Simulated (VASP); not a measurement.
VASP runs on TaN (space group P-6m2) share one base input (PBEsol GGA, plane waves, VASP's PBE PAW potentials (set 64)) and change the settings named in each case.

File POSCAR:
```
TaN
1.0
  2.9399400000   0.0000000000   0.0000000000
 -1.4699700000   2.5460630000   0.0000000000
  0.0000000000   0.0000000000   2.8901800000
Ta N
1 1
Cartesian
  0.0000000000   0.0000000000   1.4450900000
  1.4699714700   0.8486868180   0.0000000000
```

INCAR:
```
ALGO  =  Normal
EDIFF  =  1E-6
ENCUT  =  400
GGA  =  PS
ISIF  =  2
ISMEAR  =  -1
LASPH  =  .True.
LCHARG  =  .False.
LMAXMIX  =  6
LREAL  =  .False.
LWAVE  =  .False.
NELM  =  100
PREC  =  Accurate
SIGMA  =  0.1
SYSTEM  =  TaN
```

### KPOINTS
```
Regular mesh
0
G
9 9 8
```

POTCAR, in this order: Ta_pv N (PBE.64 set). Program: vasp_std.

```tsv
change	E(σ→0) (eV/atom)	pressure (GPa)	−TS (eV)
base run	-11.9023	-8.68	-0.0030
GGA removed, POTCAR Ta_pv N (LDA.64 set)	-12.3486	…	…
GGA_COMPAT = .FALSE., LNONCOLLINEAR = .TRUE., LSORBIT = .TRUE., MAGMOM = 0.0 0.0 0.0 0.0 0.0 0.0, program vasp_ncl	-12.2374	-8.31	-0.0026
KPOINTS 2×2×2 Γ-centred mesh	-11.9337	-13.48	-0.0532
LDAU = .TRUE., LDAUJ = 0 0, LDAUL = 2 -1, LDAUTYPE = 2, LDAUU = 2.0 0	-10.9880	-2.40	-0.0027
```

Problem. Complete the blanks.

Solution. 
- GGA removed, POTCAR Ta_pv N (LDA.64 set), pressure (GPa): -14.37
- GGA removed, POTCAR Ta_pv N (LDA.64 set), −TS (eV): -0.0032

Energies of different potentials or functionals have different zeros.  Unless said otherwise, spin-orbit coupling is left out, though it shifts the bands of the heavy elements here. At 400 eV the pressure can carry a Pulay error.

Left out are runs that ran out of time, are held back, or changed the cell or the kind of run, fixed moments of cells without a moment, rows past the twelfth, gaps on odd meshes, pressures of charged cells and columns that move by less than the noise.

The structure comes from a computed database's TaN entry (P-6m2); how it stands against other phases isn't given here. The cell was not relaxed at this level.
